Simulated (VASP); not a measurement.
A run of VASP 6.6.1:

File INCAR:

```
SYSTEM = Li4B4PC2
ALGO = Fast
EDIFF = 1E-6
ENCUT = 520
GGA = PE
ISIF = 2
ISMEAR = 0
LASPH = .True.
LCHARG = .False.
LREAL = .False.
LWAVE = .False.
NBANDS = 30
NELM = 80
PREC = Accurate
SIGMA = 0.1
```

Contents of KPOINTS:

```
k-points
0
Gamma
  3 3 2
  0 0 0
```

POSCAR

```
Li4B4PC2
1.0
    4.5521660000      0.0074960000      0.0318890000
    0.0074960000      4.3640490000     -0.0172180000
    0.0547460000     -0.0295590000      7.4314980000
C B Li P
2 4 4 1
Direct
    1.0475015756      0.4652915828      0.1574930940
    0.4361983948      0.0334418229      0.7825196038
    0.3173400145      0.4829023231      0.0413133337
    0.5073244786      0.6931194007      0.9169096270
    0.7549256111      0.5557590694      0.0585856629
    0.6154925768      0.2942680066      0.8937965487
    0.0864119570      0.9461741457      0.4819878355
    0.5074171735      0.5605946608      0.5427168644
    0.5083169649      0.9889229170      0.2282692608
    0.0156920358      0.3288303673      0.7547096693
    0.9451425199      0.0332192373      1.0256154707
```

Potentials or basis: VASP PAW PBE potentials, release 64 (C, B, Li_sv, P).

The run is started by

```sh
$ cat potpaw_PBE.64/C/POTCAR potpaw_PBE.64/B/POTCAR potpaw_PBE.64/Li_sv/POTCAR potpaw_PBE.64/P/POTCAR > POTCAR
$ mpirun -np 1 vasp_std > vasp.out
```

Hardware: 1 thread of Intel(R) Xeon(R) Platinum 8488C (Sapphire Rapids), with other jobs on the host.

Estimate the wall time of this run.

Run time: 2.1 min on 1 thread of Intel(R) Xeon(R) Platinum 8488C (Sapphire Rapids), with other jobs on the host, peak memory 0.25 GiB. Counts: scf iterations 31, k points 10.
